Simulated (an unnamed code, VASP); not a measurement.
## Ti2BeH6 in VASP and in the unnamed code

```
Ti Be H
1.0
     0.00000    3.77979    3.77979
     3.77979    0.00000    3.77979
     3.77979    3.77979    0.00000
Ti Be H
2 1 6
Direct
  0.25000 0.25000 0.25000
  0.75000 0.75000 0.75000
  0.00000 0.00000 0.00000
  0.75000 0.25000 0.25000
  0.25000 0.75000 0.75000
  0.25000 0.75000 0.25000
  0.75000 0.25000 0.75000
  0.25000 0.25000 0.75000
  0.75000 0.75000 0.25000
```

Change from the starting cell: ordered vacancies on the cation sites of perovskite (Fm-3m, No. 225).

Alike in both runs: task relaxation of cell and atoms; functional PBE; k mesh 4 × 4 × 4; occupations gaussian, width 0.1 eV; no spin polarisation.

|  | VASP | unnamed code |
| --- | --- | --- |
| version | VASP 6.6.1 | unnamed code |
| potentials or method | VASP PAW PBE potentials, release 64 (Ti_sv, Be, H) | scalar-relativistic, plane waves, PAW |
| plane-wave cutoff (eV) | 600 | 420 |
| valence electrons in the cell | 32 | 32 |

The unnamed code gave:

- gap on the k mesh at the Fermi level, each at its own relaxed structure (eV): none
- relaxed volume (Å³/atom): 6.18
- relaxed cell length with the largest relative difference (Å): 4.284
- energy change over the relaxation (meV/atom): -735

Task: Which values does VASP return?

Result: gap on the k mesh at the Fermi level, each at its own relaxed structure (eV): none; relaxed volume (Å³/atom): 6.15; relaxed cell length with the largest relative difference (Å): 4.279; energy change over the relaxation (meV/atom): -733.

A gap of «none» marks a metal or a gap that the smearing closes.

Caveats: the volume moved by over 15 % (VASP).

Run times:

- unnamed code: 13 s of wall time on 1 thread of an Arm Neoverse V1, started by `dft run input.yaml --threads 1 --pin off --max-ram 2048MiB --backend cpu --events-out ev --progress --plain --runs-dir out`.

Each time is that of a single run on a host shared with other jobs, which can slow it. The unnamed code's time covers its whole relaxation, of 8 steps. The unnamed code was a development build.
